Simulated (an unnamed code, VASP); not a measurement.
# CrTe (NiAs prototype) in two plane-wave programs, part 2 of 2

Wanted: the spread between two codes on one cell, functional and k mesh. The start cell is built, not measured: As first built, before any earlier steps moved the atoms or strained the cell (in the runner's words): NiAs prototype, lattice guessed from radii. The cell is taken from a series of runs on this material, whose earlier steps may have relaxed, scaled, displaced or heated it; both programs get it as it stands.

VASP 6.6.1 and the unnamed code.

So far: The starting structure; VASP: relaxation of cell and atoms, LDA, DFT+U.

**3. The unnamed code: relaxation of cell and atoms, LDA, DFT+U**

Level of this step: the unnamed code beside VASP: Kohn-Sham DFT, plane waves, LDA, DFT+U (unnamed code).

The unnamed code runs on its default PAW (the set named soft_2) files.

The same cell, functional (in two slightly different forms), mesh and smearing now go to the unnamed code, which takes its cutoff from its data sets.

Input file input.yaml:

```yaml
crystal:
  lattice:
    - [4.113129394, 2.8868e-05, 0.0]
    - [-2.056589697, 3.562060111, 0.0]
    - [0.0, 0.0, 6.3754]
  atoms:
    - { symbol: Cr, position: [0.0, 0.0, 0.0], spin: 3.0 }
    - { symbol: Cr, position: [0.0, 0.0, 0.5], spin: 3.0 }
    - { symbol: Te, position: [0.333333333, 0.666666667, 0.25] }
    - { symbol: Te, position: [0.666666667, 0.333333333, 0.75] }
magnetization:
  spin_polarized: true
kpoints:
  mp_grid: { grid: [6, 6, 4] }
hamiltonian:
  xc: lda
  hubbard:
    sites: [{ species: Cr, l: d, u_eff: 3.5 }]
    projectors: ortho-atomic
scf:
  occupations: { method: fermi_dirac, width: 0.05 }
output: {}
relax:
  cell: {}
  max_steps: 40
```

Started as:

```sh
> dft run input.yaml --threads 4 --pin off --max-ram 8192MiB --backend cpu --events-out ev --progress --plain --runs-dir out
```

Numbers of over 12 decimals in the logs are rounded to 6 here.

The log of the run:

```text
Engine: dft, aarch64-unknown-linux-gnu
Pseudopotentials: kind: paw
Pseudopotential: Cr, paw, valence charge 14, recommended cutoff 420 eV (normal), Cr.paw
Pseudopotential: Te, paw, valence charge 16, recommended cutoff 420 eV (normal), Te.paw
Functional definition: SPW92
  exchange = slater_x
  correlation = pw_c
Crystal: 4 atoms, lattice volume = 93.408 Å³
Basis set: ecut = 420 eV, 1797 PW (Γ)
Bands: 40, of which v1, the nominal top of the filled ones, is band 30 counted from 1 (29 counted from 0)
Symmetry: 24 space group operations
Space group: P63/mmc (ITA 194), of the structure as read, at distance tolerance 4.5e-5 Å
Magnetic group: BNS 194.263 (UNI 1493), of the structure as read, at distance tolerance 4.5e-5 Å
k-points: 21 of 144
Non-local potential: Cr, projectors of the file, l = 0: 3, l = 1: 2, l = 2: 3, l = 3: 1
Non-local potential: Te, projectors of the file, l = 0: 2, l = 1: 2, l = 2: 2, l = 3: 2
PAW form: soft (Blöchl's): semilocal exchange-correlation on the pseudo side does not see the compensation charge
PAW frozen core: Cr, regenerated for the run's functional, and the local potential with it (the file was generated under x = pbe(κ = 0.804, μ = 0.219515), c = pbe(β = 0.066725))
PAW frozen core: Te, regenerated for the run's functional, and the local potential with it (the file was generated under x = pbe(κ = 0.804, μ = 0.219515), c = pbe(β = 0.066725))
PAW one-centre angular grid: Cr, 590 points (default); XC on 64 Gauss nodes
PAW one-centre angular grid: Te, 590 points (default); XC on 64 Gauss nodes
Initial density: superposition of atomic densities (chi_scale 0.1, normalization cell)
Starting moments: Σ|m| = 6 μB on 2 of 4 sites
Initial wavefunctions: pseudopotential atomic-orbital guess
Functional: x = slater, c = lda
SCF iter   1: F=—  HF=-20296.363863 eV  |F-HF|=—  |Δ(HF+E_count)|=         —  Δρ=7.50e-2 (↑1.75e-2 ↓7.50e-2)  dr2=5.64e0  dr2_m=1.50e0  M=7.962 μB ∫|m|=8.213 μB  β_m=1.00  ethr=3.10e-3  ⟨swp⟩=6.5  Hψ=6499  notcnv=0
preconditioner: auto → Kerker (q_TF=auto, 2.534 Å⁻¹)  [metal: Δε(μ)=0.028 eV  Ē_g=7.868 eV  σ=0.050 eV  W_gap=0.14  n_scr=22 (ndim 8)  ℏωp=18.8 eV  f_vac=0.000  D(μ)=2.06/eV (n_scr^D=10)]
spin=Collinear: Kerker preconditioning applied to the charge; magnetization (m = ρ↑ − ρ↓) channel mixes plain (no charge-response kernel on spin).
SCF iter   2: F=—  HF=-20296.072439 eV  |F-HF|=—  |Δ(HF+E_count)|=   2.91e-1  Δρ=2.53e-2 (↑1.07e-2 ↓2.53e-2)  dr2=7.82e-1  dr2_m=1.99e-1  M=8.000 μB ∫|m|=8.695 μB  β_m=1.00  ethr=3.10e-3  ⟨swp⟩=2.6  Hψ=3121  notcnv=0  defer=77
preconditioner: auto → Resta (q_TF=auto, 2.534 Å⁻¹)  ε∞=6.6  [insulator: Δε(μ)=0.143 eV  Ē_g=7.950 eV  σ=0.050 eV  W_gap=0.56  n_scr=22 (ndim 8)  ℏωp=18.8 eV  f_vac=0.000  D(μ)=1.57/eV (n_scr^D=2)  ε∞_Penn≈6.6]
spin=Collinear: Resta preconditioning applied to the charge; magnetization (m = ρ↑ − ρ↓) channel mixes plain (no charge-response kernel on spin).
SCF iter   3: F=—  HF=-20296.220698 eV  |F-HF|=—  |Δ(HF+E_count)|=   1.48e-1  Δρ=1.01e-2 (↑1.01e-2 ↓8.34e-3)  dr2=1.00e-1  dr2_m=4.14e-2  M=8.001 μB ∫|m|=8.913 μB  β_m=1.00  ethr=1.30e-3  ⟨swp⟩=2.0  Hψ=2232  notcnv=0  defer=82
SCF iter   4: F=—  HF=-20296.396784 eV  |F-HF|=—  |Δ(HF+E_count)|=   1.76e-1  Δρ=1.78e-3 (↑1.48e-3 ↓1.78e-3)  dr2=3.50e-3  dr2_m=1.15e-3  M=8.001 μB ∫|m|=8.995 μB  β_m=1.00  ethr=1.67e-4  ⟨swp⟩=2.1  Hψ=3147  notcnv=0  defer=82
SCF iter   5: F=—  HF=-20296.555219 eV  |F-HF|=—  |Δ(HF+E_count)|=   1.58e-1  Δρ=3.21e-3 (↑3.21e-3 ↓8.46e-4)  dr2=1.11e-2  dr2_m=2.80e-3  M=8.003 μB ∫|m|=9.059 μB  β_m=0.30  ethr=5.83e-6  ⟨swp⟩=2.0  Hψ=2845  notcnv=0  defer=82
Mixer restart at iter 5: flushing history
spin-set hold released at iteration 5 (site moments contracting): the magnetisation degrees of freedom join the quasi-Newton model from the next iteration; the mixer history was flushed
SCF iter   6: F=—  HF=-20296.641899 eV  |F-HF|=—  |Δ(HF+E_count)|=   8.67e-2  Δρ=3.04e-3 (↑3.04e-3 ↓8.49e-4)  dr2=8.49e-3  dr2_m=2.83e-3  M=8.004 μB ∫|m|=9.085 μB  β_m=0.65  ethr=5.83e-6  ⟨swp⟩=2.0  Hψ=2725  notcnv=0  defer=82
SCF iter   7: F=—  HF=-20296.730405 eV  |F-HF|=—  |Δ(HF+E_count)|=   8.85e-2  Δρ=9.76e-4 (↑9.76e-4 ↓7.33e-4)  dr2=2.04e-3  dr2_m=4.50e-5  M=8.003 μB ∫|m|=9.136 μB  β_m=0.59  ethr=5.83e-6  ⟨swp⟩=2.4  Hψ=3190  notcnv=0  defer=82
SCF iter   8: F=—  HF=-20296.730271 eV  |F-HF|=—  |Δ(HF+E_count)|=   1.34e-4  Δρ=4.65e-4 (↑4.65e-4 ↓3.44e-4)  dr2=1.53e-4  dr2_m=1.20e-4  M=8.004 μB ∫|m|=9.145 μB  β_m=0.72  ethr=3.39e-6  ⟨swp⟩=2.1  Hψ=3039  notcnv=0  defer=79
SCF iter   9: F=—  HF=-20296.730319 eV  |F-HF|=—  |Δ(HF+E_count)|=   4.78e-5  Δρ=1.34e-4 (↑5.62e-5 ↓1.34e-4)  dr2=2.78e-5  dr2_m=3.33e-6  M=8.003 μB ∫|m|=9.146 μB  β_m=0.86  ethr=2.56e-7  ⟨swp⟩=2.0  Hψ=2427  notcnv=0  defer=79
[...]
E_band       = -933.592250
  E_kinetic    = 1052.364172
  E_local      = -5559.508410  (includes V_loc(G=0)·N_el)
  E_nonlocal   = -426.055358
  E_hartree    = 2918.951438
  E_xc         = -521.363353
  E_vxc        = -560.890852  (∫ρ·V_xc dr)
  E_hubbard    = 2.235431  (on-site DFT+U / exact-exchange correction)
  E_vhub       = -12.892097  (the Hubbard potential's part of the band-sum identity)
[...]
- [-2.271676391756534e-18, 0, 6.249559]
  atoms:
    - { symbol: Cr, position: [0, 0, 0] }
    - { symbol: Cr, position: [0.0, 0, 0.500000] }
    - { symbol: Te, position: [0.333333, 0.666667, 0.250000] }
    - { symbol: Te, position: [0.666667, 0.333333, 0.750000] }
--- Search for a lower minimum behind the relaxation: the rows below count on from the relaxation's ---
[...]
preconditioner: auto → Kerker (q_TF=auto, 2.542 Å⁻¹)  [metal: Δε(μ)=0.058 eV  Ē_g=7.975 eV  σ=0.050 eV  W_gap=0.28  n_scr=22 (ndim 8)  ℏωp=19.0 eV  f_vac=0.000  D(μ)=2.21/eV (n_scr^D=22)]
spin=Collinear: Kerker preconditioning applied to the charge; magnetization (m = ρ↑ − ρ↓) channel mixes plain (no charge-response kernel on spin).
[...]
SCF iter   7: F=—  HF=-20296.693328 eV  |F-HF|=—  |Δ(HF+E_count)|=   4.53e-2  Δρ=8.94e-4 (↑4.50e-4 ↓8.94e-4)  dr2=6.33e-4  dr2_m=1.88e-4  M=8.009 μB ∫|m|=9.055 μB  β_m=1.00  ethr=9.30e-6  ⟨swp⟩=2.0  Hψ=2115  notcnv=0  defer=83
SCF iter   8: F=—  HF=-20296.716502 eV  |F-HF|=—  |Δ(HF+E_count)|=   2.32e-2  Δρ=3.08e-4 (↑1.88e-4 ↓3.08e-4)  dr2=4.94e-5  dr2_m=4.37e-5  M=8.010 μB ∫|m|=9.069 μB  β_m=1.00  ethr=1.05e-6  ⟨swp⟩=2.0  Hψ=3072  notcnv=0  defer=83
SCF iter   9: F=—  HF=-20296.728093 eV  |F-HF|=—  |Δ(HF+E_count)|=   1.16e-2  Δρ=2.94e-4 (↑2.94e-4 ↓1.48e-4)  dr2=2.92e-5  dr2_m=3.69e-5  M=8.010 μB ∫|m|=9.080 μB  β_m=0.30  ethr=8.23e-8  ⟨swp⟩=2.0  Hψ=2929  notcnv=0  defer=83
Mixer restart at iter 9: flushing history
spin-set hold released at iteration 9 (site moments contracting): the magnetisation degrees of freedom join the quasi-Newton model from the next iteration; the mixer history was flushed
SCF iter  10: F=—  HF=-20296.734350 eV  |F-HF|=—  |Δ(HF+E_count)|=   6.26e-3  Δρ=4.16e-4 (↑4.16e-4 ↓1.71e-4)  dr2=6.96e-5  dr2_m=6.95e-5  M=8.010 μB ∫|m|=9.086 μB  β_m=0.65  ethr=4.87e-8  ⟨swp⟩=2.0  Hψ=2861  notcnv=0  defer=83
SCF iter  11: F=—  HF=-20296.740714 eV  |F-HF|=—  |Δ(HF+E_count)|=   6.36e-3  Δρ=1.36e-4 (↑9.60e-5 ↓1.36e-4)  dr2=1.61e-5  dr2_m=2.68e-6  M=8.010 μB ∫|m|=9.102 μB  β_m=0.64  ethr=4.87e-8  ⟨swp⟩=2.5  Hψ=3165  notcnv=0  defer=83
SCF iter  12: F=—  HF=-20296.740716 eV  |F-HF|=—  |Δ(HF+E_count)|=   2.86e-6  Δρ=1.32e-4 (↑1.32e-4 ↓4.54e-5)  dr2=1.48e-5  dr2_m=5.83e-6  M=8.011 μB ∫|m|=9.103 μB  β_m=0.67  ethr=2.69e-8  ⟨swp⟩=2.0  Hψ=2892  notcnv=0  defer=83
SCF iter  13: F=—  HF=-20296.740716 eV  |F-HF|=—  |Δ(HF+E_count)|=   9.17e-7  Δρ=3.43e-5 (↑3.43e-5 ↓2.59e-5)  dr2=1.09e-6  dr2_m=6.06e-7  M=8.011 μB ∫|m|=9.103 μB  β_m=0.84  ethr=2.46e-8  ⟨swp⟩=1.9  Hψ=1858  notcnv=0  defer=83
SCF iter  14: F=—  HF=-20296.740716 eV  |F-HF|=—  |Δ(HF+E_count)|=   2.58e-7  Δρ=1.07e-5 (↑1.07e-5 ↓8.83e-6)  dr2=1.41e-7  dr2_m=6.06e-8  M=8.010 μB ∫|m|=9.104 μB  β_m=0.92  ethr=1.81e-9  ⟨swp⟩=2.0  Hψ=1946  notcnv=0  defer=83
SCF iter  15: F=-20296.740716 eV  HF=-20296.740716 eV  |F-HF|=1.06e-8  |Δ(HF+E_count)|=   1.22e-8  Δρ=3.19e-6 (↑3.19e-6 ↓1.34e-6)  dr2=1.87e-8  dr2_m=2.67e-9  M=8.010 μB ∫|m|=9.104 μB  ethr=1.67e-10  ⟨swp⟩=2.5  Hψ=3134  notcnv=0
SCF 1 converged in 15 iterations: F = -20296.740716 eV  dr2 = 1.87e-8
a single-point calculation of the run's input, under the relaxation's own `scf.mixing.negative_modes` where the relaxation goes by `scf.lower_state_search: light` itself or types `scf.max_iter`, was made at the relaxed geometry, from the atoms, in 15 SCF iterations in all. It converged +0.0 meV from the relaxation's final energy, with moments (3.91, 3.91, -0.22, -0.22 Bohr magnetons, atom by atom), which does not count as lower, and the relaxation's result stands. No further magnetic order was relaxed to its end, and one can end lower (see `relax.adjacent_minimum`).
SCF converged after 6 iterations
Magnetization: 8.0105 μB (34.0052 up, 25.9948 down)
Absolute magnetization: 9.1105 μB (∫|ρ↑−ρ↓|, with the PAW one-centre terms)
Spin contamination: 0.4691 ħ² per cell (⟨S²⟩ above its minimum at these occupations)
Per-site moments (μB) at R_I (Å): [(3.913567, 1.172964), (3.913567, 1.172964), (-0.223115, 1.172964), (-0.223115, 1.172964)]
Free energy (F): -20296.740716 eV
Harris-Foulkes:  -20296.740716 eV  (|F-HF|=0.00e0)
Internal energy: -20296.726461 eV  (E = F + TS)
E sigma→0 (E₀):  -20296.733589 eV
Entropy (-TS):   -0.014255 eV (-3.564 meV/atom)
Fermi energy:    11.399766 eV
--- Per-component energies (eV) ---
  E_band       = -933.592250
  E_kinetic    = 1052.364172
  E_local      = -5559.508410  (includes V_loc(G=0)·N_el)
  E_nonlocal   = -426.055358
  E_hartree    = 2918.951438
  E_xc         = -521.363353
  E_vxc        = -560.890852  (∫ρ·V_xc dr)
  E_hubbard    = 2.235431  (on-site DFT+U / exact-exchange correction)
  E_vhub       = -12.892097  (the Hubbard potential's part of the band-sum identity)
  E_paw        = -11315.386681  (= ΣΔE_a)
  E_vpaw       = -1264.512857  (= ΣTr[D̂ρ^β])
  E_aug_tail   = 0.000312  (compensation charges beyond the density's cutoff)
  E_ewald      = -6450.051584
  E_core_change = 2.087572  (= ΣΔE_core)
  E_smearing   = -0.014255  (= −TS)
  E_closure    = 0.000000  (closes the sum)
  Σ components = -20296.740716   (vs F -20296.740716, Δ=0.00e0)
--- Forces (eV/Å), atoms counted from 1 ---
  atom   1  Cr     0.00000000     0.00000000     0.00000000
  atom   2  Cr     0.00000000    -0.00000000     0.00000000
  atom   3  Te     0.00000000     0.00000000    -0.00000000
  atom   4  Te     0.00000000    -0.00000000     0.00000000
  max |Σ_I F_I| component: 1.45e-18 eV/Å
--- Stress (GPa, compression-positive) ---
       -0.002628       0.000000       0.000000
        0.000000      -0.002628      -0.000000
        0.000000      -0.000000      -0.019867
  P = ⅓ Tr σ = -0.0084 GPa (-0.084 kbar)
--- Relaxed structure (4 steps of the walk, 4 accepted, 1 SCFs on fresh bases) ---
  F+E_penalty+E_count = -20296.74071584 eV   max|allowed force component| = 1.084e-18 eV/Å   (the final SCF, on the basis selected at the relaxed cell)
  cell:  # Å, volume = 91.6523 Å³
    - [4.115112, 2.888166910390972e-5, -1.4655863069869822e-18]
    - [-2.057581, 3.563777, 7.328020615444973e-19]
    - [-2.271676391756534e-18, 0, 6.249559]
  atoms:
    - { symbol: Cr, position: [0, 0, 0] }
    - { symbol: Cr, position: [0.0, 0, 0.500000] }
    - { symbol: Te, position: [0.333333, 0.666667, 0.250000] }
    - { symbol: Te, position: [0.666667, 0.333333, 0.750000] }
```

Elapsed: 15 s, on 4 threads of Arm Neoverse V1, shared host; peak memory 0.54 GiB.

Reading the cycles: dr2 is the Hartree energy of the density residual (eV), the measure of convergence; HF is the Harris–Foulkes estimate of the energy, which meets the free energy F at convergence.

**4. Differences**

Known differences besides the potentials themselves: U acts on the PAW sphere in VASP and on atomic orbitals in the unnamed code, so only states and trends compare; the two LDA forms differ slightly; the data sets hold 60 valence electrons in the unnamed code (on its default PAW (the set named soft_2) files) and 36 in VASP; the cutoff is 420 eV in the unnamed code and 600 eV in VASP; VASP's log shows a relativistic correction to its local exchange, the unnamed code's none; site moments are counted in spheres of each program's own size. Total energies have different zeros and are not compared.

The two programs side by side:

| quantity | unnamed code | VASP | difference |
| --- | --- | --- | --- |
| volume (Å³) | 91.65 | 90.49 | +1.28 % |
| edge a after relaxation, in the typed setting (Å) | 4.115 | 4.070 | +1.10 % |
| edge c after relaxation, in the typed setting (Å) | 6.250 | 6.307 | -0.91 % |
| total moment (μB) | 8.01 | 8.00 | +0.01 |
| moment on Cr1 (μB) | 3.91 | 3.89 | +0.02 |
| moment on Cr2 (μB) | 3.91 | 3.89 | +0.02 |
| moment on Te3 (μB) | -0.22 | -0.17 | -0.05 |
| moment on Te4 (μB) | -0.22 | -0.17 | -0.05 |

**5. Summary of results**

- difference in volume (relaxation of cell and atoms, LDA, DFT+U): 1.3 %

What this shows: The difference in volume is 1.3 % (relaxation of cell and atoms, LDA, DFT+U). The data sets hold unlike numbers of valence electrons (60 in the unnamed code and 36 in VASP), so part of the differences may come from the potentials. What causes the difference of the relaxation of cell and atoms, LDA, DFT+U pair stays open here. How closely two codes agree says nothing of how well the functional describes the real material.

[Lines on the potential files, build, host, timing and source positions are cut from VASP's logs without a mark.]

[Logs are printed without paths, hosts, clocks, repeated set-up lines and the standing remarks that a program may print on its own settings, such as how far it seeks lower states.]

[Hosts, paths, dates, database ids (printed as entryN), source tags and the programs' standing remarks are cut or masked in the printed files.]

[VASP runs that did not converge can be left out without a line of their own.]
